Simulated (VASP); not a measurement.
Crystal: Co4H6CO3.

```xyz
14
Lattice="4.5654 3.7046 3.1734 4.5654 -3.7046 3.1734 1.8955 0.0000 -3.1734" Properties=species:S:1:pos:R:3 pbc="T T T"
Co    4.9915    0.0000    3.4638
Co    1.2992    0.0000   -0.0746
Co    3.2786    1.1358    0.1054
Co    3.2786   -1.1358    0.1054
O     6.2782    0.0000    3.5768
O     6.2885    1.1173    0.3037
O     6.2885   -1.1173    0.3037
C     2.5843    0.0000    0.0000
H     5.4880   -2.7398    3.1811
H     5.4880    2.7398    3.1811
H     4.2945    1.0687   -0.1018
H     4.2945   -1.0687   -0.1018
H     7.1632   -1.7914    3.3867
H     7.1632    1.7914    3.3867
```

The cell was built by a generator and needn't be a form met in nature.

Base run:

* Program: VASP 6.6.1
* Functional: PBE
* Potentials or basis: VASP PAW PBE potentials, release 64 (Co, O, C, H)
* Cutoff: 520 eV
* k mesh: 3 × 3 × 5
* Occupations: gaussian, width 0.0407 eV
* Spin: collinear spin, twin_end start
* Starting moments: [0.89, 0.0, 0.01, 0.01, 0.19, 0.16, 0.16, -0.0, 0.0, 0.0, 0.0, 0.0, 0.0, 0.0] μB
* Hubbard terms: Co d U = 5.1 eV

Its results: band gap on the k mesh 0.32 eV, indirect (least direct gap 0.36 eV); pressure 125.4 GPa; largest force 37.420 eV/Å.

Q: The run is repeated on the same cell with these changes: spin from collinear spin, twin_end start to no spin polarisation; further incar settings from ALGO = Normal; EDIFF = 1e-07; NBANDS = 49 to ALGO = Normal; EDIFF = 1e-07; NBANDS = 45. What comes out?

A: Band gap on the k mesh 0.03 eV, indirect (least direct gap 0.05 eV); pressure 125.3 GPa; largest force 35.703 eV/Å.

Caveats: the pressure on the cell as given is tens of GPa; an odd mesh through Γ misses points on the zone boundary, where band edges often lie; forces of over 1 eV/Å show positions far from the minimum, so gaps and moduli don't describe the material at rest.

Cost: of two timed runs behind this (PBE+U single point; inputs of 14 atoms), the shorter needed 5.6 min of wall time and the longer 13 min, on one MPI rank of AMD EPYC 9R45 (Zen 5). Launch command: `mpirun -np 1 vasp_std > vasp.out`. The hosts were shared with other jobs, which can slow a run.
